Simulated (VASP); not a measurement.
Given:

```yaml
crystal:
  lattice:
    - [0.00000, 3.60228, 3.60228]
    - [3.60228, 0.00000, 3.60228]
    - [3.60228, 3.60228, 0.00000]
  atoms:
    - { symbol: K, position: [0.25000, 0.25000, 0.25000] }
    - { symbol: K, position: [0.75000, 0.75000, 0.75000] }
    - { symbol: S, position: [0.00000, 0.00000, 0.00000] }
```

All values below come from LDA (Ceperley-Alder, Perdew-Zunger), VASP's LDA PAW potentials (set 64) (plane waves; VASP 6.6.1). Settings: 530 eV cut-off, 5×5×5 Γ-centred mesh, Gaussian smearing of 0.050 eV, potentials K_sv S.

**Question.** Give the elastic stiffness tensor with the ions relaxed (GPa, in the frame of the cell).

**Answer.** 
```json
[
 {"": "xx", "xx": "39.8", "yy": "15.5", "zz": "15.5", "yz": "0.0", "xz": "0.0", "xy": "0.0"},
 {"": "yy", "xx": "15.5", "yy": "39.8", "zz": "15.5", "yz": "0.0", "xz": "0.0", "xy": "0.0"},
 {"": "zz", "xx": "15.5", "yy": "15.5", "zz": "39.8", "yz": "0.0", "xz": "0.0", "xy": "0.0"},
 {"": "yz", "xx": "0.0", "yy": "0.0", "zz": "0.0", "yz": "9.9", "xz": "0.0", "xy": "0.0"},
 {"": "xz", "xx": "0.0", "yy": "0.0", "zz": "0.0", "yz": "0.0", "xz": "9.9", "xy": "0.0"},
 {"": "xy", "xx": "0.0", "yy": "0.0", "zz": "0.0", "yz": "0.0", "xz": "0.0", "xy": "9.9"}
]
```

**Question.** Predict the Hill bulk modulus, Hill shear modulus, Young's modulus, Poisson's ratio.

**Answer.** 
The Hill bulk modulus is 23.6 GPa and the Hill shear modulus is 10.7 GPa. The Young's modulus is 27.9 GPa and the Poisson's ratio is 0.303.

The compound is K2S in the antifluorite structure. It was relaxed first, which changed the volume by -8 %.
